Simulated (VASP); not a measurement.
Output of a VASP run:

### OSZICAR
```
       N       E                     dE             d eps       ncg     rms          rms(c)
DAV:   1     0.913144016764E+02    0.91314E+02   -0.87253E+03   759   0.150E+03
DAV:   2    -0.164223523290E+01   -0.92957E+02   -0.90624E+02   784   0.332E+02
DAV:   3    -0.902823671308E+01   -0.73860E+01   -0.73376E+01   959   0.876E+01
DAV:   4    -0.921395170206E+01   -0.18571E+00   -0.18568E+00   878   0.152E+01
DAV:   5    -0.922072217914E+01   -0.67705E-02   -0.67704E-02  1075   0.275E+00    0.373E+00
DAV:   6    -0.893293379291E+01    0.28779E+00   -0.27984E-01   909   0.229E+00    0.206E+00
DAV:   7    -0.884326837537E+01    0.89665E-01   -0.24208E-01   869   0.337E+00    0.430E-01
DAV:   8    -0.884231701595E+01    0.95136E-03   -0.13587E-02   919   0.150E+00    0.164E-01
DAV:   9    -0.884220499068E+01    0.11203E-03   -0.87751E-04   934   0.426E-01    0.310E-02
DAV:  10    -0.884218131374E+01    0.23677E-04   -0.11218E-04   897   0.643E-02    0.933E-03
DAV:  11    -0.884218195287E+01   -0.63914E-06   -0.70075E-06   917   0.290E-02
   1 F= -.67409191E+01 E0= -.67409651E+01  d E =-.674092E+01
```

File OUTCAR:
```
------------------------ aborting loop because EDIFF is reached ----------------------------------------
  FORCE on cell =-STRESS in cart. coord.  units (eV):
  Direction    XX          YY          ZZ          XY          YZ          ZX
  --------------------------------------------------------------------------------------
  Total        2.1414955      2.1414955      2.1414955      0.0000000      0.0000000      0.0000000
  in kB       50.9573452     50.9573452     50.9573452      0.0000000      0.0000000      0.0000000
  external PRESSURE =       0.9573452 kB  Pullay stress =      50.0000000 kB
  volume of cell :       67.33
      direct lattice vectors                 reciprocal lattice vectors
     0.000000000  3.228967341  3.228967341    -0.154848268  0.154848268  0.154848268
     3.228967341  0.000000000  3.228967341     0.154848268 -0.154848268  0.154848268
     3.228967341  3.228967341  0.000000000     0.154848268  0.154848268 -0.154848268
  FREE ENERGIE OF THE ION-ELECTRON SYSTEM (eV)
  ---------------------------------------------------
  free  energy   TOTEN  =        -8.8421819529 eV

  energy  without entropy=       -8.8423199441  energy(sigma->0) =       -8.84222795
  enthalpy is  TOTEN    =        -6.7409191396 eV   P V=        2.1012628133

 reached required accuracy - stopping structural energy minimisation
```
(Selected blocks of OUTCAR.)

**POSCAR**
```
Mg2Sn
1
    0.0000000000     3.2289673407     3.2289673407
    3.2289673407     0.0000000000     3.2289673407
    3.2289673407     3.2289673407     0.0000000000
Mg Sn
2 1
Direct
  0.2500000000   0.2500000000   0.2500000000
  0.7500000000   0.7500000000   0.7500000000
  0.0000000000   0.0000000000   0.0000000000
```

Question: Reconstruct the remaining input files.

Answer: Several could match; the one computed here: the input of the run itself, LDA (Ceperley-Alder, Perdew-Zunger), plane waves, VASP's LDA PAW potentials (set 64).

INCAR:
```
! general
SYSTEM  = Mg2Sn
PREC    = Accurate
ENCUT   = 500   ! plane-wave cut-off (eV)
LREAL   = .FALSE.   ! projection in real space or not
LASPH   = .TRUE.   ! aspherical one-centre terms

! electronic loop
EDIFF   = 1E-6
NELM    = 100   ! most electronic steps
ALGO    = Normal   ! blocked Davidson
LMAXMIX = 4   ! l cut-off of mixed one-centre charges

! smearing
ISMEAR  = 1   ! Methfessel-Paxton
SIGMA   = 0.1   ! width (eV)

! ions
IBRION  = 2   ! conjugate gradients
NSW     = 40
ISIF    = 3   ! ions, shape and volume
EDIFFG  = -0.02
PSTRESS = 50

! output
LWAVE   = .FALSE.
LCHARG  = .FALSE.
```

### KPOINTS
```
K-points
0
G
 8 8 8
0 0 0
```

POTCAR, in this order: Mg Sn_d (LDA.64 set). Program: vasp_std.

The compound is Mg2Sn in the antifluorite structure. It was relaxed first under an external pressure of 5 GPa.
